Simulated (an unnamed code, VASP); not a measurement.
**Te2W (1T WTe2 monolayer) in two plane-wave programs**

One calculation is typed for both programs; each brings its own data sets. How far apart do they land? The structure shown is the end of the unnamed-code relaxation below.

Calculated with the unnamed code; plane waves, with VASP 6.6.1 beside it; PBE.

### Step 1. The starting structure

The cell holds 3 atoms: 1 W and 2 Te. Its edges and angles: a = 3.514 Å, b = 3.514 Å, c = 16.460 Å, α = 90.0°, β = 90.0°, γ = 120.0°. As first built, before any earlier steps moved the atoms or strained the cell (in the runner's words): own sheet built from covalent radii; start for a relaxation. Vacuum lies along c.

### Step 2. The unnamed code: relaxation, PBE

The unnamed code runs on its default PAW (the set named soft_2) files.

This run makes the geometry at which the two programs are then compared.

input.yaml reads:

```yaml
crystal:
  lattice:
    - [3.5396738197, 0.0, 0.0]
    - [-1.7698369098, 3.065447449, 0.0]
    - [0.0, 0.0, 16.46]
  atoms:
    - { symbol: W, position: [0.0, 0.0, 0.5] }
    - { symbol: Te, position: [0.3333333333, 0.6666666667, 0.6116809802] }
    - { symbol: Te, position: [0.6666666667, 0.3333333333, 0.3883190198] }
kpoints:
  mp_grid: { grid: [8, 8, 1] }
scf:
  occupations: { method: fermi_dirac, width: 0.05 }
  max_iter: 100
hamiltonian:
  xc: pbe
relax:
  adjacent_minimum: "off"
  f_tol: 0.01
  max_steps: 60
  cell: { fix: [c, alpha, beta] }
```

Run with:

```
> dft run input.yaml --threads 4 --pin off --max-ram 10240MiB --backend cpu --events-out ev --progress --plain --runs-dir out
```

Numbers of over 12 decimals in the logs are rounded to 6 here.

The program printed:

```text
Engine: dft, aarch64-unknown-linux-gnu
Pseudopotentials: kind: paw
Pseudopotential: W, paw, valence charge 14, recommended cutoff 420 eV (normal), W.paw
Pseudopotential: Te, paw, valence charge 16, recommended cutoff 420 eV (normal), Te.paw
Functional definition: PBE
  parameter kappa = 0.804
  parameter beta = 0.066725
  exchange = pbe_x(kappa = kappa, mu = beta*pi^2/3)
  correlation = pbe_c(beta = beta)
Crystal: 3 atoms, lattice volume = 178.602 Å³
Basis set: ecut = 420 eV, 3457 PW (Γ), exchange–correlation on 48×48×240 points (8 copies of the dense FFT grid, shifted against one another)
Bands: 28, of which v1, the nominal top of the filled ones, is band 23 counted from 1 (22 counted from 0)
Symmetry: 12 space group operations
Space group: P-3m1 (ITA 164), of the structure as read, at distance tolerance 5.6e-5 Å
k-points: 10 of 64
Non-local potential: W, projectors of the file, l = 0: 3, l = 1: 2, l = 2: 2, l = 3: 1
Non-local potential: Te, projectors of the file, l = 0: 2, l = 1: 2, l = 2: 2, l = 3: 2
PAW form: soft (Blöchl's): semilocal exchange-correlation on the pseudo side does not see the compensation charge
PAW one-centre angular grid: W, 590 points (default); XC on 64 Gauss nodes
PAW one-centre angular grid: Te, 590 points (default); XC on 64 Gauss nodes
Initial density: superposition of atomic densities (neutral atoms: chi_scale 0, normalization atom), corrected by the library's trained network
Initial wavefunctions: pseudopotential atomic-orbital guess
Functional: x = pbe(κ = 0.804, μ = 0.219515), c = pbe(β = 0.066725)
SCF iter   1: F=—  HF=-24344.360690 eV  |F-HF|=—  |Δ(HF+E_count)|=         —  Δρ=2.50e-3  dr2=2.63e-2  ethr=1.77e-3  ⟨swp⟩=9.4  Hψ=1411  notcnv=0
preconditioner: auto → LDOS  [metal: Δε(μ)=0.018 eV  Ē_g=7.387 eV  σ=0.050 eV  W_gap=0.09  n_scr=28 (ndim 8)  ℏωp=11.8 eV  f_vac=0.552  D(μ)=1.96/eV (n_scr^D=6)  β→1.0]
SCF iter   2: F=—  HF=-24344.358173 eV  |F-HF|=—  |Δ(HF+E_count)|=   2.52e-3  Δρ=5.27e-4  dr2=2.78e-4  ethr=5.71e-5  ⟨swp⟩=2.1  Hψ=497  notcnv=0
SCF iter   3: F=—  HF=-24344.358302 eV  |F-HF|=—  |Δ(HF+E_count)|=   1.29e-4  Δρ=1.85e-4  dr2=1.21e-4  ethr=6.04e-7  ⟨swp⟩=3.0  Hψ=562  notcnv=0
SCF iter   4: F=—  HF=-24344.358284 eV  |F-HF|=—  |Δ(HF+E_count)|=   1.84e-5  Δρ=7.83e-5  dr2=1.30e-5  ethr=2.63e-7  ⟨swp⟩=2.0  Hψ=489  notcnv=0
SCF iter   5: F=—  HF=-24344.358308 eV  |F-HF|=—  |Δ(HF+E_count)|=   2.36e-5  Δρ=1.18e-5  dr2=2.11e-7  ethr=2.82e-8  ⟨swp⟩=2.0  Hψ=472  notcnv=0
SCF iter   6: F=-24344.358308 eV  HF=-24344.358308 eV  |F-HF|=3.97e-9  |Δ(HF+E_count)|=   3.75e-7  Δρ=2.89e-6  dr2=2.50e-8  ethr=2.17e-10  ⟨swp⟩=5.8  Hψ=1132  notcnv=0
SCF 1 converged in 6 iterations: F = -24344.358308 eV  dr2 = 2.50e-8
  greatest PAW one-centre occupation: 0.999 electrons in one spin orbital (limit 2), on the W atom at site 0 (counted from 0), in its partial waves of l = 0
relax step   1: F+E_penalty+E_count = -24344.35830800 eV  Δ(F+E_penalty+E_count) = +0.000e0 eV  max|allowed force component| = 1.025e-1 eV/Å  Δτ_max = 0.0000 Å  P = +0.048 GPa  Ω = 178.602 Å³  fix = [c, alpha, beta]  reactions: c +0.338 GPa  (6 SCF iters, dr2 threshold 1.00e-7 eV, accepted)
[...]
relax step   2: F+E_penalty+E_count = -24344.35768904 eV  Δ(F+E_penalty+E_count) = +6.190e-4 eV  max|allowed force component| = 2.163e-1 eV/Å  Δτ_max = 0.0413 Å  P = -0.478 GPa  Ω = 175.949 Å³  energy of the carried Pulay correction = +2.440e-4 eV  fix = [c, alpha, beta]  (5 SCF iters, dr2 threshold 3.00e-7 eV, rejected (line search))
[...]
relax step   3: F+E_penalty+E_count = -24344.36140603 eV  Δ(F+E_penalty+E_count) = -3.098e-3 eV  max|allowed force component| = 3.999e-3 eV/Å  Δτ_max = 0.0180 Å  P = -0.048 GPa  Ω = 176.808 Å³  energy of the carried Pulay correction = +1.646e-4 eV  fix = [c, alpha, beta]  reactions: c +0.013 GPa  (8 SCF iters, accepted)
[...]
relax step   4: F+E_penalty+E_count = -24344.36168317 eV  Δ(F+E_penalty+E_count) = -2.771e-4 eV  max|allowed force component| = 2.604e-3 eV/Å  Δτ_max = 0.0048 Å  P = -0.003 GPa  Ω = 176.014 Å³  energy of the carried Pulay correction = +2.380e-4 eV  fix = [c, alpha, beta]  reactions: c -0.009 GPa  (5 SCF iters, dr2 threshold 1.57e-8 eV, accepted)
[...]
relax step   5: F+E_penalty+E_count = -24344.36142420 eV  Δ(F+E_penalty+E_count) = +2.590e-4 eV  max|allowed force component| = 2.557e-3 eV/Å  Δτ_max = 0.0000 Å  P = -0.003 GPa  Ω = 176.014 Å³  fix = [c, alpha, beta]  reactions: c -0.009 GPa  stress off target by 4.98e-4 GPa on what of the cell is left free  SCF on the basis re-selected at this cell (its energy is not comparable with the rows above)  (4 SCF iters)
basis re-selected at this cell: Δ(F+E_penalty+E_count) = +2.590e-4 eV, ΔP = +0.000 GPa vs the last step (what re-selecting the basis moved, of the pressure what is left beyond the Pulay correction that the steps carried, after the strain that the cell walked since its last selection, with what the two solves' SCF thresholds leave and, on support functions, any second-order correction that the steps lacked; it is no m [...]
SCF converged after 4 iterations
Free energy (F): -24344.361424 eV
Harris-Foulkes:  -24344.361424 eV  (|F-HF|=6.51e-10)
Internal energy: -24344.347774 eV  (E = F + TS)
E sigma→0 (E₀):  -24344.354599 eV
Entropy (-TS):   -0.013650 eV (-4.550 meV/atom)
Fermi energy:    3.474914 eV
--- Per-component energies (eV) ---
  E_band       = -1062.187539
  E_kinetic    = 811.674063
  E_local      = -24019.814900  (includes V_loc(G=0)·N_el)
  E_nonlocal   = -618.309643
  E_hartree    = 12048.747104
  E_xc         = -514.912175
  E_vxc        = -446.358551  (∫ρ·V_xc dr)
  E_paw        = -17888.452834  (= ΣΔE_a)
  E_vpaw       = -886.871823  (= ΣTr[D̂ρ^β])
  E_aug_tail   = -0.000389  (compensation charges beyond the density's cutoff)
  E_ewald      = 5836.720998
  E_smearing   = -0.013650  (= −TS)
  E_closure    = 0.000000  (closes the sum)
  Σ components = -24344.361424   (vs F -24344.361424, Δ=0.00e0)
--- Forces (eV/Å), atoms counted from 1 ---
  atom   1  W      0.00000000    -0.00000000     0.00000000
  atom   2  Te     0.00000000    -0.00000000    -0.00255715
  atom   3  Te    -0.00000000     0.00000000     0.00255715
  max |Σ_I F_I| component: 2.63e-31 eV/Å
--- Stress (GPa, compression-positive) ---
        0.000498       0.000000       0.000000
        0.000000       0.000498      -0.000000
        0.000000      -0.000000      -0.008854
  P = ⅓ Tr σ = -0.0026 GPa (-0.026 kbar)
--- Relaxed structure (4 steps of the walk, 3 accepted, 1 SCFs on fresh bases) ---
  F+E_penalty+E_count = -24344.36142420 eV   max|allowed force component| = 2.557e-3 eV/Å   (the final SCF, on the basis selected at the relaxed cell)
  cell:  # Å, volume = 176.0144 Å³
    - [3.513936, -2.8657616636477587e-11, 0]
    - [-1.756968, 3.043158, 0]
    - [0, 0, 16.46]
  atoms:
    - { symbol: W, position: [0, 0, 0.500000] }
    - { symbol: Te, position: [0.333333, 0.666667, 0.613064] }
    - { symbol: Te, position: [0.666667, 0.333333, 0.386936] }
```

Elapsed: 3 s, on 4 threads of Arm Neoverse V2, shared host; peak memory 0.48 GiB.

### Step 3. VASP: single point, PBE

The same cell, functional, mesh and smearing now go to VASP, with its own data sets.

Lines of VASP's logs that name or quote its potential files are left out.

INCAR reads:

```
SYSTEM = Te2W
PREC = Accurate
ENCUT = 600
EDIFF = 1E-06
NELM = 120
ISMEAR = -1
SIGMA = 0.05
LREAL = .FALSE.
ALGO = Normal
GGA = PE
NBANDS = 15
LASPH = .TRUE.
LORBIT = 11
LWAVE = .FALSE.
LCHARG = .FALSE.
ISIF = 2
GGA_COMPAT = .FALSE.
```

POSCAR reads:

```
Te2W
1.0
    3.5139358576      0.0000000000      0.0000000000
   -1.7569679288      3.0431577199      0.0000000000
    0.0000000000      0.0000000000     16.4600000000
W Te
1 2
Direct
    0.0000000000      0.0000000000      0.5000000000
    0.3333333333      0.6666666667      0.6130643203
    0.6666666667      0.3333333333      0.3869356797
```

KPOINTS reads:

```
Automatic mesh
0
Gamma
8 8 1
0 0 0
```

The projector-augmented-wave data sets are W and Te (PBE family, release 64).

Run with:

```
> mpirun -np 1 vasp_std
```

The program printed:

```text
[banner, memory and clock lines left out]
running    1 mpi-ranks, on    1 nodes
 distrk:  each k-point on    1 cores,    1 groups
 distr:  one band on    1 cores,    1 groups

 POSCAR found type information on POSCAR W Te
 POSCAR found :  2 types and       3 ions
 LDA part: xc-table for (Slater+PW92), standard interpolation
 POSCAR, INCAR and KPOINTS ok, starting setup
 FFT: planning ... GRIDC
 FFT: planning ... GRID_SOFT
 FFT: planning ... GRID
 WAVECAR not read
 entering main loop
       N       E                     dE             d eps       ncg     rms          rms(c)
DAV:   1     0.103207550525E+03    0.10321E+03   -0.66988E+03   300   0.101E+03
DAV:   2    -0.930330517008E+01   -0.11251E+03   -0.10322E+03   422   0.171E+02
DAV:   3    -0.193426367131E+02   -0.10039E+02   -0.98922E+01   419   0.555E+01
DAV:   4    -0.196478444814E+02   -0.30521E+00   -0.30456E+00   412   0.112E+01
DAV:   5    -0.196541241731E+02   -0.62797E-02   -0.62795E-02   499   0.154E+00    0.182E+01
DAV:   6    -0.191491745510E+02    0.50495E+00   -0.21858E+00   417   0.820E+00    0.853E+00
DAV:   7    -0.191157517682E+02    0.33423E-01   -0.21084E+00   363   0.844E+00    0.440E+00
DAV:   8    -0.189137533039E+02    0.20200E+00   -0.47227E-01   356   0.455E+00    0.771E-01
DAV:   9    -0.189146805970E+02   -0.92729E-03   -0.67971E-02   413   0.151E+00    0.336E-01
DAV:  10    -0.189129510112E+02    0.17296E-02   -0.43726E-03   391   0.442E-01    0.213E-01
DAV:  11    -0.189125757951E+02    0.37522E-03   -0.53449E-04   391   0.143E-01    0.147E-01
DAV:  12    -0.189123692418E+02    0.20655E-03   -0.38851E-04   364   0.121E-01    0.672E-02
DAV:  13    -0.189121682480E+02    0.20099E-03   -0.16356E-04   370   0.649E-02    0.301E-02
DAV:  14    -0.189122289783E+02   -0.60730E-04   -0.22725E-05   366   0.308E-02    0.109E-02
DAV:  15    -0.189123060337E+02   -0.77055E-04   -0.21754E-05   370   0.225E-02    0.173E-02
DAV:  16    -0.189123941276E+02   -0.88094E-04   -0.10103E-05   377   0.158E-02    0.505E-03
DAV:  17    -0.189124410812E+02   -0.46954E-04   -0.98167E-07   300   0.627E-03    0.737E-03
DAV:  18    -0.189124675266E+02   -0.26445E-04   -0.18625E-06   315   0.709E-03    0.431E-03
DAV:  19    -0.189124690813E+02   -0.15546E-05   -0.16062E-07   311   0.370E-03    0.246E-03
DAV:  20    -0.189124692306E+02   -0.14932E-06   -0.17697E-08   262   0.755E-04
   1 F= -.18912469E+02 E0= -.18905603E+02  d E =-.137326E-01
```

OUTCAR, selected parts (step 3):

```text
ion  position               nearest neighbor table
   1  0.000  0.000  0.500-   2 2.75   3 2.75   2 2.75   3 2.75   3 2.75   2 2.75
   2  0.333  0.667  0.613-   1 2.75   1 2.75   1 2.75
   3  0.667  0.333  0.387-   1 2.75   1 2.75   1 2.75

  LATTYP: Found a hexagonal cell.
 ALAT       =     3.5139358576
 C/A-ratio  =     4.6842061628

 Subroutine GETGRP returns: Found 12 space group operations
 (whereof 12 operations were pure point group operations)

The static configuration has the point symmetry D_3d.

 Found     10 irreducible k-points:

   k-points           NKPTS =     10   k-points in BZ     NKDIM =     10   number of bands    NBANDS=     15

   dimension x,y,z NGX =    28 NGY =   28 NGZ =  140
   dimension x,y,z NGXF=    56 NGYF=   56 NGZF=  280

   ENCUT  =  600.0 eV  44.10 Ry    6.64 a.u.   7.02  7.02 32.87*2*pi/ulx,y,z

   NELECT =      18.0000    total number of electrons

 k-points in reciprocal lattice and weights: Automatic mesh
   0.00000000  0.00000000  0.00000000       0.016
   0.12500000 -0.00000000  0.00000000       0.094
   0.25000000 -0.00000000  0.00000000       0.094
   0.37500000 -0.00000000  0.00000000       0.094
   0.50000000 -0.00000000  0.00000000       0.047
   0.12500000  0.12500000  0.00000000       0.094
   0.25000000  0.12500000  0.00000000       0.188
   0.37500000  0.12500000  0.00000000       0.188
   0.25000000  0.25000000  0.00000000       0.094
   0.37500000  0.25000000  0.00000000       0.094

 average (electrostatic) potential at core
       1 -45.2770       2 -93.9404       3 -93.9404

 E-fermi :   1.0428

 k-point     1 :       0.0000    0.0000    0.0000
  band No.  band energies     occupation
    ...
      5      -1.5922      2.00000
      6      -1.5922      2.00000
      7      -0.3037      2.00000
      8       0.3408      2.00000
      9       0.3408      2.00000
     10       2.2234      0.00000
     11       2.2234      0.00000
     12       4.1773      0.00000
     13       4.6767      0.00000
     14       4.6767      0.00000
    ...

 k-point     2 :       0.1250   -0.0000    0.0000
  band No.  band energies     occupation
    ...
      5      -1.5035      2.00000
      6      -1.2694      2.00000
      7      -0.5856      2.00000
      8      -0.0820      2.00000
      9       0.0166      2.00000
     10       1.6551      0.00001
     11       2.3596      0.00000
     12       3.5433      0.00000
     13       4.3933      0.00000
     14       4.5034      0.00000
    ...

 k-point     3 :       0.2500   -0.0000    0.0000
  band No.  band energies     occupation
    ...
      5      -2.6654      2.00000
      6      -1.5359      2.00000
      7      -1.2026      2.00000
      8      -0.4753      2.00000
      9      -0.2007      2.00000
     10       1.4544      0.00053
     11       2.2336      0.00000
     12       3.0580      0.00000
     13       4.2036      0.00000
     14       5.1463      0.00000
    ...

  Total       -0.2344570     -0.2344570     -0.2801427     -0.0000000      0.0000000      0.0000000
  in kB       -2.1341538     -2.1341538     -2.5500095     -0.0000000      0.0000000      0.0000000
  external PRESSURE =      -2.2727724 kB  Pullay stress =       0.0000000 kB

  energy-cutoff  :      600.00
  volume of cell :      176.01
      direct lattice vectors                 reciprocal lattice vectors
     3.513935858  0.000000000  0.000000000     0.284581176  0.164303019  0.000000000
    -1.756967929  3.043157720  0.000000000     0.000000000  0.328606038  0.000000000
     0.000000000  0.000000000 16.460000000     0.000000000  0.000000000  0.060753341

 POSITION                                       TOTAL-FORCE (eV/Angst)
 -----------------------------------------------------------------------------------
      0.00000      0.00000      8.23000         0.000000      0.000000      0.000000
     -0.00000      2.02877     10.09104         0.000000      0.000000     -0.074007
      1.75697      1.01439      6.36896        -0.000000     -0.000000      0.074007
 -----------------------------------------------------------------------------------
    total drift:                                0.000000     -0.000000     -0.000000

  FREE ENERGIE OF THE ION-ELECTRON SYSTEM (eV)
  ---------------------------------------------------
  free  energy   TOTEN  =       -18.9124692306 eV

  energy  without entropy=      -18.8987366678  energy(sigma->0) =      -18.90560295

 total charge
# of ion       s       p       d       tot
------------------------------------------
    1        0.502   0.503   4.089   5.094
    2        1.383   1.964   0.067   3.414
    3        1.383   1.964   0.067   3.414
--------------------------------------------------
tot          3.268   4.430   4.223  11.921

[... 3 further parts left out ...]
```

This run has no spin polarisation, so a moment on W, if there is one, isn't seen. The gap is under twice the smearing width, so the edge states are partly filled and the run can't tell a small gap from a semimetal.

### Step 4. Comparison

Known differences besides the potentials themselves: the data sets hold 46 valence electrons in the unnamed code (on its default PAW (the set named soft_2) files) and 18 in VASP; the cutoff is 420 eV in the unnamed code and 600 eV in VASP; the unnamed code's pressure holds a Pulay correction, VASP's none. Total energies have different zeros and are not compared.

Both answers:

```csv
quantity,unnamed code,VASP,difference
pressure (GPa),0.00,-0.23,+0.22
```

Forces (eV/Å; atoms numbered as in POSCAR):

```csv
atom,"unnamed code x, y, z","VASP x, y, z"
W1,"0.000, 0.000, 0.000","0.000, 0.000, 0.000"
Te2,"0.000, 0.000, -0.003","0.000, 0.000, -0.074"
Te3,"0.000, 0.000, 0.003","0.000, 0.000, 0.074"
```

The forces differ by 34 meV/Å r.m.s., where the r.m.s. force is 0.001 eV/Å in the unnamed code and 0.035 eV/Å in VASP: the atoms lie near their places of rest in the unnamed code, so a percentage would say little (all taken over all components). Where the cell holds vacuum, a pressure given here is an average over it and none of the material.

### Step 5. Further runs

Further runs change the set-up of one program: the unnamed code's method, potentials or start, or VASP's data sets, cutoff or form of LDA. The table gives the unnamed code less VASP for each quantity, since a change that brings one quantity closer may part another.

```csv
run,r.m.s. force difference (meV/Å),pressure (GPa)
as above,34,0.22
VASP with the data sets W and Te_sv_GW,35,0.53
```

### Step 6. Outcome

| Property | Result |
| --- | --- |
| r.m.s. force difference (single point, PBE) | 34 meV/Å |

The r.m.s. force difference is 34 meV/Å (single point, PBE), beyond the 12 meV/Å picked in this series as the mark of a large difference. The data sets hold unlike numbers of valence electrons (46 in the unnamed code and 18 in VASP), so part of the differences may come from the potentials. Single point, PBE, VASP with the data sets W and Te_sv_GW: the difference in pressure goes from 0.22 to 0.53 GPa. Such differences can come from data sets, numerical settings and the points named under the comparisons, not from the functional's error against experiment.

[Lines on the potential files, build, host, timing and source positions are cut from VASP's logs without a mark.]

[Logs are printed without paths, hosts, clocks, repeated set-up lines and the standing remarks that a program may print on its own settings, such as how far it seeks lower states.]

[Hosts, paths, dates, database ids (printed as entryN), source tags and the programs' standing remarks are cut or masked in the printed files.]

[VASP runs that did not converge can be left out without a line of their own.]
